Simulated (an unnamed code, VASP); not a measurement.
# Ga2S3 (alpha-Ga2S3 ferroelectric layer, 1 layer): VASP beside the unnamed code, part 2 of 2

Aim: how closely do two programs agree when they are given the same cell, functional and k mesh? Of the first pair: The structure shown is the start of the unnamed-code relaxation below; VASP solves that cell, so the two are compared at the walk's first step.

VASP 6.6.1 and the unnamed code.

So far: Starting point; the unnamed code: relaxation, PBE; VASP: single point, PBE, start cell, pair 1.

## 3. VASP: single point, PBE, start cell, pair 1 (continued)

Level of this step: PBE; plane waves and PAW (S, Ga_d) (VASP).

Numbers of over 12 decimals in the logs are rounded to 6 here.

Parts of OUTCAR (step 3):

```text
ion  position               nearest neighbor table
   1  0.000  0.000  0.360-   4 2.39   4 2.39   4 2.39
   2  0.333  0.667  0.513-   4 2.27   5 2.62   5 2.62   5 2.62
   3  0.000  0.000  0.640-   5 2.45   5 2.45   5 2.45
   4  0.333  0.667  0.411-   2 2.27   1 2.39   1 2.39   1 2.39
   5  0.667  0.333  0.583-   3 2.45   3 2.45   3 2.45   2 2.62   2 2.62   2 2.62

  LATTYP: Found a hexagonal cell.
 ALAT       =     3.6500000000
 C/A-ratio  =     6.0833657534

 Subroutine GETGRP returns: Found  6 space group operations
 (whereof  6 operations were pure point group operations)

The static configuration has the point symmetry C_3v.

 Found     19 irreducible k-points:

   k-points           NKPTS =     19   k-points in BZ     NKDIM =     19   number of bands    NBANDS=     28

   dimension x,y,z NGX =    24 NGY =   24 NGZ =  150
   dimension x,y,z NGXF=    48 NGYF=   48 NGZF=  300

   ENCUT  =  400.0 eV  29.40 Ry    5.42 a.u.   5.95  5.95 36.21*2*pi/ulx,y,z

   NELECT =      44.0000    total number of electrons

 k-points in reciprocal lattice and weights: Automatic mesh
   0.00000000  0.00000000  0.00000000       0.007
   0.08333333  0.00000000  0.00000000       0.042
   0.16666667  0.00000000  0.00000000       0.042
   0.25000000 -0.00000000  0.00000000       0.042
   0.33333333  0.00000000  0.00000000       0.042
   0.41666667  0.00000000  0.00000000       0.042
   0.50000000 -0.00000000  0.00000000       0.021
   0.08333333  0.08333333  0.00000000       0.042
   0.16666667  0.08333333  0.00000000       0.083
[...]
0.33333333  0.25000000  0.00000000       0.083
   0.33333333  0.33333333  0.00000000       0.014

 dipolmoment           0.000000      0.000000      0.097058 electrons x Angstroem

 average (electrostatic) potential at core
       1 -93.8541       2 -92.8487       3 -92.3118       4 -72.6988       5 -71.7091

 E-fermi :  -1.2783

 k-point     1 :       0.0000    0.0000    0.0000
  band No.  band energies     occupation
    ...
     18      -3.3540      2.00000
     19      -2.4253      2.00000
     20      -2.4253      2.00000
     21      -2.1045      2.00000
     22      -2.1045      2.00000
     23      -0.6218      0.00000
     24       0.7342      0.00000
     25       2.3943      0.00000
     26       2.8006      0.00000
     27       2.9592      0.00000
    ...

 k-point     2 :       0.0833    0.0000    0.0000
  band No.  band energies     occupation
    ...
     18      -3.3990      2.00000
     19      -2.8566      2.00000
     20      -2.6134      2.00000
     21      -2.3959      2.00000
     22      -2.0554      2.00000
     23      -0.2781      0.00000
     24       1.0264      0.00000
     25       2.4319      0.00000
     26       2.8225      0.00000
     27       3.0528      0.00000
    ...

 k-point     3 :       0.1667    0.0000    0.0000
  band No.  band energies     occupation
    ...
     18      -3.9881      2.00000
     19      -3.3222      2.00000
     20      -2.9689      2.00000
     21      -2.8887      2.00000
     22      -2.0601      2.00000
     23       0.1762      0.00000
     24       1.1978      0.00000
     25       2.0130      0.00000
     26       3.1402      0.00000
     27       3.3501      0.00000
    ...

  Total       -1.3232818     -1.3232820     -3.8512362     -0.0000000     -0.0000000      0.0000000
  in kB       -8.2757948     -8.2757962    -24.0856040     -0.0000000     -0.0000000      0.0000000
  external PRESSURE =     -13.5457317 kB  Pullay stress =       0.0000000 kB

  energy-cutoff  :      400.00
  volume of cell :      256.18
      direct lattice vectors                 reciprocal lattice vectors
     3.650000000  0.000000000  0.000000000     0.273972603  0.158178142  0.000000000
    -1.825000000  3.160993000  0.000000000     0.000000000  0.316356284  0.000000000
     0.000000000  0.000000000 22.204285000     0.000000000  0.000000000  0.045036352

 POSITION                                       TOTAL-FORCE (eV/Angst)
 -----------------------------------------------------------------------------------
      0.00000      0.00000      8.00000         0.000000     -0.000000      0.626880
      0.00000      2.10733     11.39751        -0.000000     -0.000000     -0.283056
      0.00000      0.00000     14.20429         0.000000     -0.000000     -0.966678
      0.00000      2.10733      9.12750        -0.000000     -0.000000     -0.038490
      1.82500      1.05366     12.95429         0.000000      0.000000      0.661344
 -----------------------------------------------------------------------------------
    total drift:                               -0.000000      0.000672      0.001268

  FREE ENERGIE OF THE ION-ELECTRON SYSTEM (eV)
  ---------------------------------------------------
  free  energy   TOTEN  =       -21.0517837896 eV

  energy  without entropy=      -21.0517837360  energy(sigma->0) =      -21.05178376

 vacuum level on the upper side and lower side of the slab         4.732         3.210

 total charge
# of ion       s       p       d       tot
------------------------------------------
    1        1.351   2.344   0.000   3.694
    2        1.347   2.362   0.000   3.709
    3        1.359   2.312   0.000   3.672
    4        0.831   0.705  10.034  11.571
    5        0.781   0.609  10.040  11.429
--------------------------------------------------
tot          5.669   8.332  20.074  34.075

[... 3 further parts left out ...]
```

## 4. Differences

Known differences besides the potentials themselves: the cutoff is 420 eV in the unnamed code and 400 eV in VASP. Total energies have different zeros and are not compared.

Forces (eV/Å; atoms numbered as in POSCAR):

| atom | unnamed code x, y, z | VASP x, y, z |
| --- | --- | --- |
| S1 | 0.000, 0.000, 0.635 | 0.000, 0.000, 0.627 |
| S2 | 0.000, 0.000, -0.261 | 0.000, 0.000, -0.283 |
| S3 | 0.000, 0.000, -0.966 | 0.000, 0.000, -0.967 |
| Ga4 | 0.000, 0.000, -0.055 | 0.000, 0.000, -0.038 |
| Ga5 | 0.000, 0.000, 0.647 | 0.000, 0.000, 0.661 |

The forces differ by 8.2 meV/Å r.m.s., which is 2.3 % of the r.m.s. force of 0.351 eV/Å (both taken over all components). Where the cell holds vacuum, a pressure given here is an average over it and none of the material.

## 5. The unnamed code: relaxation, PBE

This run makes the geometry at which the two programs are then compared.

The structure compared here is the end of the unnamed-code relaxation.

This is the run of step 2 again, met here at its other cell.

## 6. VASP: single point, PBE, cell relaxed in part, pair 2

The same cell, functional, mesh and smearing now go to VASP, with its own data sets.

The input, INCAR:

```
SYSTEM = Ga2S3
PREC = Accurate
ENCUT = 500
EDIFF = 1E-06
NELM = 120
ISMEAR = -1
SIGMA = 0.05
LREAL = .FALSE.
ALGO = Normal
GGA = PE
NBANDS = 28
LORBIT = 11
LWAVE = .FALSE.
LCHARG = .FALSE.
ISIF = 2
LDIPOL = .TRUE.
IDIPOL = 3
DIPOL = 0.5 0.5 0.502
LVHAR = .TRUE.
LASPH = .TRUE.
GGA_COMPAT = .FALSE.
EFERMI = MIDGAP
NELMDL = -8
KPAR = 2
```

The input, POSCAR:

```
Ga2S3
1.0
    3.6444108123      0.0000000000      0.0000000000
   -1.8222054062      3.1561523453      0.0000000000
    0.0000000000      0.0000000000     22.2042854860
S Ga
3 2
Direct
    0.0000000000      0.0000000000      0.3656247473
    0.3333333333      0.6666666667      0.5128797695
    0.0000000000      0.0000000000      0.6337413852
    0.3333333333      0.6666666667      0.4130607855
    0.6666666667      0.3333333333      0.5824785888
```

The input, KPOINTS:

```
Automatic mesh
0
Gamma
12 12 1
0 0 0
```

Potentials, in the order of the species: S and Ga_d (PBE family, release 64).

Launch:

```
$ mpirun -np 2 vasp_std
```

Log:

```text
[... set-up lines as in an earlier step ...]
 entering main loop
       N       E                     dE             d eps       ncg     rms          rms(c)
DAV:   1     0.353811179599E+03    0.35381E+03   -0.19427E+04  1128   0.154E+03
DAV:   2     0.288386722550E+02   -0.32497E+03   -0.31501E+03  1292   0.348E+02
DAV:   3    -0.190581993586E+02   -0.47897E+02   -0.46600E+02  1364   0.133E+02
DAV:   4    -0.220383247408E+02   -0.29801E+01   -0.29699E+01  1540   0.342E+01
[...]
DAV:  25    -0.211533795729E+02   -0.21143E-05   -0.75728E-08   812   0.128E-03    0.589E-04
DAV:  26    -0.211533824013E+02   -0.28284E-05   -0.11071E-07   812   0.111E-03    0.710E-04
DAV:  27    -0.211533825433E+02   -0.14191E-06   -0.77142E-09   732   0.569E-04
   1 F= -.21153383E+02 E0= -.21153383E+02  d E =-.549482E-08
```

From OUTCAR (step 6):

```text
  Total       -0.0218234     -0.0218234     -0.0329825      0.0000000      0.0000000      0.0000000
  in kB       -0.1369024     -0.1369024     -0.2069058      0.0000000      0.0000000      0.0000000
  external PRESSURE =      -0.1602369 kB  Pullay stress =       0.0000000 kB

 POSITION                                       TOTAL-FORCE (eV/Angst)
 -----------------------------------------------------------------------------------
      0.00000      0.00000      8.11844        -0.000000     -0.000000     -0.000766
     -0.00000      2.10410     11.38813        -0.000000      0.000000     -0.036667
      0.00000      0.00000     14.07177         0.000000      0.000000     -0.000067
     -0.00000      2.10410      9.17172         0.000000     -0.000000      0.016185
      1.82221      1.05205     12.93352        -0.000000      0.000000      0.021315
 -----------------------------------------------------------------------------------
    total drift:                               -0.000000     -0.000000      0.001440

  FREE ENERGIE OF THE ION-ELECTRON SYSTEM (eV)
  ---------------------------------------------------
  free  energy   TOTEN  =       -21.1533825433 eV

  energy  without entropy=      -21.1533825378  energy(sigma->0) =      -21.15338254

[... 1 part as in an earlier step ...]

[... 2 further parts left out ...]
[key lines of the parts left out:]
E-fermi :  -1.2553
```

## 7. Side by side

What differs besides the data sets and the points named for the pairs above, as far as they apply: the cutoff is 420 eV in the unnamed code and 500 eV in VASP; the unnamed code's pressure holds a Pulay correction, VASP's none. Total energies have different zeros and are not compared.

Compared:

| quantity | unnamed code | VASP | difference |
| --- | --- | --- | --- |
| pressure (GPa) | 0.00 | -0.02 | +0.02 |
| gap on the k mesh (eV) | 1.652 | 1.660 | -0.008 |

The largest component of a force difference here is 31 meV/Å. A gap on the mesh is an upper bound, since the band edges may lie between its points. Where the cell holds vacuum, a pressure given here is an average over it and none of the material.

## 8. Outcome

```
r.m.s. force difference (single point, PBE, start cell, pair 1)                   : 2.3 % of the r.m.s. force
difference in gap on the k mesh (single point, PBE, cell relaxed in part, pair 2) : -0.0083 eV
r.m.s. force difference (single point, PBE, cell relaxed in part, pair 2)         : 11 meV/Å
```

What this shows: The r.m.s. force difference is 11 meV/Å (single point, PBE, cell relaxed in part, pair 2), within the 12 meV/Å picked in this series as the mark of a large difference. How closely two codes agree says nothing of how well the functional describes the real material.

[Lines on the potential files, build, host, timing and source positions are cut from VASP's logs without a mark.]

[Logs are printed without paths, hosts, clocks, repeated set-up lines and the standing remarks that a program may print on its own settings, such as how far it seeks lower states.]

[Hosts, paths, dates, database ids (printed as entryN), source tags and the programs' standing remarks are cut or masked in the printed files.]

[VASP runs that did not converge can be left out without a line of their own.]
